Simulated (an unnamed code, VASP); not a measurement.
## Si (generalised stacking fault on (111) of Si (shuffle set)): VASP beside the unnamed code

One calculation is typed for both programs; each brings its own data sets. How far apart do they land? The structure shown is the end of the unnamed-code relaxation below.

Method: plane waves, with VASP 6.6.1 beside it; PBE, in the unnamed code.

## 1. The structure

The cell holds 16 atoms: 16 Si. Its edges and angles: a = 3.867 Å, b = 3.867 Å, c = 25.385 Å, α = 85.3°, β = 84.9°, γ = 60.0°. It derives from Si. 64 atoms of Si, stacked on (1 1 1); one fault a cell: the periodic image above is shifted rigidly by 0.322 A along the in-plane vector of length 3.867 A (<110> type); atoms relaxed along the normal alone with the MACE-MP-0b2 potential. Lattice constants are starting values near those of PBE. Folded to one surface cell (a quarter of the atoms). The structure's axis is c.

## 2. The unnamed code: relaxation, PBE

The unnamed code runs on its default PAW (the set named soft_2) files.

This run makes the geometry at which the two programs are then compared.

Input file input.yaml:

```yaml
crystal:
  lattice:
    - [3.86716, 0.0, 0.0]
    - [1.93358, 3.34906, 0.0]
    - [2.25585, 1.11635, 25.26023]
  atoms:
    - { symbol: Si, position: [0.87856, 0.90286, 0.29146] }
    - { symbol: Si, position: [0.5321, 0.55902, 0.32293] }
    - { symbol: Si, position: [0.49304, 0.52778, 0.41669] }
    - { symbol: Si, position: [0.1467, 0.18402, 0.44794] }
    - { symbol: Si, position: [0.10762, 0.15278, 0.54169] }
    - { symbol: Si, position: [0.76128, 0.80902, 0.57294] }
    - { symbol: Si, position: [0.72222, 0.77778, 0.66669] }
    - { symbol: Si, position: [0.37586, 0.43402, 0.69794] }
    - { symbol: Si, position: [0.3368, 0.40278, 0.79169] }
    - { symbol: Si, position: [0.99044, 0.05902, 0.82294] }
    - { symbol: Si, position: [0.95138, 0.02778, 0.91669] }
    - { symbol: Si, position: [0.60502, 0.68402, 0.94794] }
    - { symbol: Si, position: [0.56596, 0.65278, 0.04169] }
    - { symbol: Si, position: [0.2196, 0.30902, 0.07294] }
    - { symbol: Si, position: [0.18054, 0.27778, 0.1667] }
    - { symbol: Si, position: [0.8341, 0.93394, 0.19817] }
kpoints:
  mp_grid: { grid: [5, 5, 1] }
hamiltonian:
  xc: pbe
scf:
  occupations: { method: fermi_dirac, width: 0.025 }
output:
  forces: true
relax:
  f_tol: 0.05
  max_steps: 120
  constraints:
    - { sites: [0, 1, 2, 3, 4, 5, 6, 7, 8, 9, 10, 11, 12, 13, 14, 15], fix: xy }
```

Run with:

```
$ dft run input.yaml --threads 4 --pin off --max-ram 8192MiB --backend cpu --events-out ev --progress --plain --runs-dir out
```

Numbers of over 12 decimals in the logs are rounded to 6 here.

What it wrote:

```text
Warning: the atoms were moved onto the symmetric positions of the space group found under crystal.symmetry.tolerance 1.0e-5 (fractional; no operation is sought that the atoms, as they stand in a round, miss by more than twice it, and no atom is moved by as much as it), and the run uses the moved positions. Before a round's move an operation carried an atom to 4.83e-5 Å from where it should land, the largest such dist [...]
Engine: dft, x86_64-unknown-linux-gnu
Pseudopotentials: kind: paw
Pseudopotential: Si, paw, valence charge 4, recommended cutoff 420 eV (normal), Si.paw
Functional definition: PBE
  parameter kappa = 0.804
  parameter beta = 0.066725
  exchange = pbe_x(kappa = kappa, mu = beta*pi^2/3)
  correlation = pbe_c(beta = beta)
Crystal: 16 atoms, lattice volume = 327.154 Å³
Basis set: ecut = 420 eV, 6445 PW (Γ), exchange–correlation on 54×54×360 points (8 copies of the dense FFT grid, shifted against one another)
Bands: 48, of which v1, the nominal top of the filled ones, is band 32 counted from 1 (31 counted from 0)
Symmetry: 2 space group operations
Space group: P-1 (ITA 2), of the structure as read, at distance tolerance 6.9e-5 Å
k-points: 13 of 25
Non-local potential: Si, projectors of the file, l = 0: 2, l = 1: 2, l = 2: 2
PAW form: soft (Blöchl's): semilocal exchange-correlation on the pseudo side does not see the compensation charge
PAW one-centre angular grid: Si, 110 points (default); XC on 64 Gauss nodes
Initial density: superposition of atomic densities (neutral atoms: chi_scale 0, normalization atom), corrected by the library's trained network
Initial wavefunctions: pseudopotential atomic-orbital guess
Functional: x = pbe(κ = 0.804, μ = 0.219515), c = pbe(β = 0.066725)
SCF iter   1: F=—  HF=-10172.654661 eV  |F-HF|=—  |Δ(HF+E_count)|=         —  Δρ=1.08e-3  dr2=2.25e-3  ethr=1.77e-3  ⟨swp⟩=7.6  Hψ=3242  notcnv=0  defer=8
preconditioner: auto → Resta (q_TF=auto, 2.079 Å⁻¹)  ε∞=5.4  [insulator: Δε(μ)=0.475 eV  Ē_g=7.823 eV  σ=0.025 eV  W_gap=1.00  n_scr=60 (ndim 8)  ℏωp=16.4 eV  f_vac=0.000  D(μ)=0.00/eV (n_scr^D=0)  ε∞_Penn≈5.4]
SCF iter   2: F=—  HF=-10172.656747 eV  |F-HF|=—  |Δ(HF+E_count)|=   2.09e-3  Δρ=5.81e-4  dr2=6.90e-4  ethr=3.51e-6  ⟨swp⟩=2.2  Hψ=1132  notcnv=0  defer=73
SCF iter   3: F=—  HF=-10172.657138 eV  |F-HF|=—  |Δ(HF+E_count)|=   3.91e-4  Δρ=9.89e-5  dr2=2.34e-5  ethr=1.08e-6  ⟨swp⟩=2.9  Hψ=997  notcnv=0  defer=73
iter 4 did not close the SCF: its close was put off for the readings that it lacked (scf_convergence_deferred on its scf_iter line)
SCF iter   4: F=-10172.657144 eV  HF=-10172.657145 eV  |F-HF|=3.08e-7  |Δ(HF+E_count)|=   6.89e-6  Δρ=3.64e-5  dr2=4.18e-6  ethr=3.66e-8  ⟨swp⟩=2.0  Hψ=879  notcnv=0  defer=73
iter 5 did not close the SCF: its close was put off for the readings that it lacked (scf_convergence_deferred on its scf_iter line)
SCF iter   5: F=-10172.657145 eV  HF=-10172.657145 eV  |F-HF|=3.36e-8  |Δ(HF+E_count)|=   2.12e-7  Δρ=2.93e-6  dr2=4.00e-8  ethr=6.54e-9  ⟨swp⟩=2.9  Hψ=1033  notcnv=0  defer=73
SCF iter   6: F=-10172.657145 eV  HF=-10172.657145 eV  |F-HF|=1.85e-9  |Δ(HF+E_count)|=   3.97e-8  Δρ=8.29e-7  dr2=1.88e-9  ethr=6.24e-11  ⟨swp⟩=1.0  Hψ=1596  notcnv=0
SCF 1 converged in 6 iterations: F = -10172.657145 eV  dr2 = 1.88e-9
  greatest PAW one-centre occupation: 0.631 electrons in one spin orbital (limit 2), on the Si atom at site 14 (counted from 0), in its partial waves of l = 0
relax step   1: F+E_penalty+E_count = -10172.65714480 eV  Δ(F+E_penalty+E_count) = +0.000e0 eV  max|allowed force component| = 3.077e-2 eV/Å  Δτ_max = 0.0000 Å  (6 SCF iters, dr2 threshold 6.25e-5 eV, accepted)
Initial density: handed on by an earlier stage of this run
Initial wavefunctions: those handed on with the density
iter 1 solved again at ethr=6.52e-12 eV; its pass at ethr=3.10e-3 eV (dr2=4.17e-9 eV) is discarded
SCF iter   1: F=—  HF=-10172.657140 eV  |F-HF|=—  |Δ(HF+E_count)|=         —  Δρ=1.64e-6  dr2=4.89e-9  ethr=6.52e-12  ⟨swp⟩=2.0  Hψ=1989  notcnv=0  defer=89
preconditioner: auto → Resta (q_TF=auto, 2.079 Å⁻¹)  ε∞=5.4  [insulator: Δε(μ)=0.472 eV  Ē_g=7.822 eV  σ=0.025 eV  W_gap=1.00  n_scr=60 (ndim 8)  ℏωp=16.4 eV  f_vac=0.000  D(μ)=0.00/eV (n_scr^D=0)  ε∞_Penn≈5.4]
iter 2 did not close the SCF: its close was put off for the readings that it lacked (scf_convergence_deferred on its scf_iter line)
SCF iter   2: F=-10172.657145 eV  HF=-10172.657145 eV  |F-HF|=8.20e-10  |Δ(HF+E_count)|=   4.54e-6  Δρ=8.16e-7  dr2=1.49e-9  ethr=6.52e-12  ⟨swp⟩=3.0  Hψ=1342  notcnv=0  defer=89
iter 3 did not close the SCF: its close was put off for the readings that it lacked (scf_convergence_deferred on its scf_iter line)
SCF iter   3: F=-10172.657145 eV  HF=-10172.657145 eV  |F-HF|=5.55e-10  |Δ(HF+E_count)|=  5.91e-10  Δρ=5.33e-7  dr2=6.06e-10  ethr=2.34e-12  ⟨swp⟩=1.0  Hψ=512  notcnv=0  defer=89
iter 4 did not close the SCF: its close was put off for the readings that it lacked (scf_convergence_deferred on its scf_iter line)
SCF iter   4: F=-10172.657145 eV  HF=-10172.657145 eV  |F-HF|=7.28e-12  |Δ(HF+E_count)|=  6.75e-10  Δρ=1.01e-7  dr2=1.92e-11  ethr=1.00e-12  ⟨swp⟩=2.0  Hψ=892  notcnv=0  defer=89
iter 5 did not close the SCF: its close was put off for the readings that it lacked (scf_convergence_deferred on its scf_iter line)
SCF iter   5: F=-10172.657145 eV  HF=-10172.657145 eV  |F-HF|=0.00e0  |Δ(HF+E_count)|=  9.09e-12  Δρ=7.00e-8  dr2=8.31e-12  ethr=1.00e-12  ⟨swp⟩=1.0  Hψ=512  notcnv=0  defer=89
SCF iter   6: F=-10172.657145 eV  HF=-10172.657145 eV  |F-HF|=0.00e0  |Δ(HF+E_count)|=  1.82e-12  Δρ=2.03e-8  dr2=6.51e-13  ethr=1.00e-12  ⟨swp⟩=1.0  Hψ=1188  notcnv=0
SCF 2 converged in 6 iterations: F = -10172.657145 eV  dr2 = 6.51e-13
relax step   2: F+E_penalty+E_count = -10172.65714481 eV  Δ(F+E_penalty+E_count) = -5.057e-10 eV  max|allowed force component| = 3.077e-2 eV/Å  Δτ_max = 0.0000 Å  (6 SCF iters, accepted)
SCF converged after 6 iterations
Free energy (F): -10172.657145 eV
Harris-Foulkes:  -10172.657145 eV  (|F-HF|=0.00e0)
Internal energy: -10172.657140 eV  (E = F + TS)
E sigma→0 (E₀):  -10172.657142 eV
Entropy (-TS):   -0.000005 eV (-0.000 meV/atom)
Fermi energy:    6.326197 eV
--- Per-component energies (eV) ---
  E_band       = 65.305859
  E_kinetic    = 642.043726
  E_local      = -448.893314  (includes V_loc(G=0)·N_el)
  E_nonlocal   = 413.771802
  E_hartree    = 121.636898
  E_xc         = -881.019891
  E_vxc        = -745.319596  (∫ρ·V_xc dr)
  E_paw        = -8204.422474  (= ΣΔE_a)
  E_vpaw       = -39.570657  (= ΣTr[D̂ρ^β])
  E_aug_tail   = 0.000101  (compensation charges beyond the density's cutoff)
  E_ewald      = -1815.773988
  E_smearing   = -0.000005  (= −TS)
  E_closure    = 0.000000  (closes the sum)
  Σ components = -10172.657145   (vs F -10172.657145, Δ=0.00e0)
--- Forces (eV/Å), atoms counted from 1 ---
  atom   1  Si    -0.33323991     0.00860473     0.00356207
  atom   2  Si     0.08168695    -0.01011466    -0.03077394
  atom   3  Si    -0.07934440    -0.00309804     0.01129790
  atom   4  Si     0.01333746     0.00032046    -0.01281748
  atom   5  Si    -0.01495486    -0.00083009     0.01229220
  atom   6  Si     0.00356671     0.00042614    -0.01166454
  atom   7  Si    -0.00381684    -0.00047939     0.01178192
  atom   8  Si     0.00175629     0.00040157    -0.01172938
  atom   9  Si    -0.00175629    -0.00040157     0.01172938
  atom  10  Si     0.00381684     0.00047939    -0.01178192
  atom  11  Si    -0.00356671    -0.00042614     0.01166454
  atom  12  Si     0.01495486     0.00083009    -0.01229220
  atom  13  Si    -0.01333746    -0.00032046     0.01281748
  atom  14  Si     0.07934440     0.00309804    -0.01129790
  atom  15  Si    -0.08168695     0.01011466     0.03077394
  atom  16  Si     0.33323991    -0.00860473    -0.00356207
  max |Σ_I F_I| component: 8.67e-19 eV/Å
--- Relaxed structure (2 steps of the walk, 2 accepted, 0 SCFs on fresh bases) ---
  F+E_penalty+E_count = -10172.65714481 eV   max|allowed force component| = 3.077e-2 eV/Å
  atoms:
    - { symbol: Si, position: [0.878556, 0.902860, 0.291460] }
    - { symbol: Si, position: [0.532106, 0.559020, 0.322930] }
    - { symbol: Si, position: [0.493046, 0.52778, 0.416690] }
    - { symbol: Si, position: [0.146696, 0.184020, 0.447940] }
    - { symbol: Si, position: [0.107626, 0.152780, 0.541690] }
    - { symbol: Si, position: [0.761276, 0.809020, 0.572940] }
    - { symbol: Si, position: [0.722216, 0.777780, 0.66669] }
    - { symbol: Si, position: [0.375856, 0.434020, 0.697940] }
    - { symbol: Si, position: [0.336796, 0.402780, 0.791690] }
    - { symbol: Si, position: [0.990436, 0.059020, 0.82294] }
    - { symbol: Si, position: [0.951376, 0.027780, 0.916690] }
    - { symbol: Si, position: [0.605026, 0.684020, 0.947940] }
    - { symbol: Si, position: [0.565956, 0.652780, 0.041690] }
    - { symbol: Si, position: [0.219606, 0.30902, 0.072940] }
    - { symbol: Si, position: [0.180546, 0.27778, 0.166700] }
    - { symbol: Si, position: [0.83409625, 0.93394, 0.198170] }
```

Run time: 4.4 s. Hardware: 4 threads of Intel Xeon Platinum 8488C (Sapphire Rapids), shared host; peak memory 0.9 GiB.

[end of part 1 of 3]

[Lines on the potential files, build, host, timing and source positions are cut from VASP's logs without a mark.]

[Logs are printed without paths, hosts, clocks, repeated set-up lines and the standing remarks that a program may print on its own settings, such as how far it seeks lower states.]

[Hosts, paths, dates, database ids (printed as entryN), source tags and the programs' standing remarks are cut or masked in the printed files.]

[VASP runs that did not converge can be left out without a line of their own.]
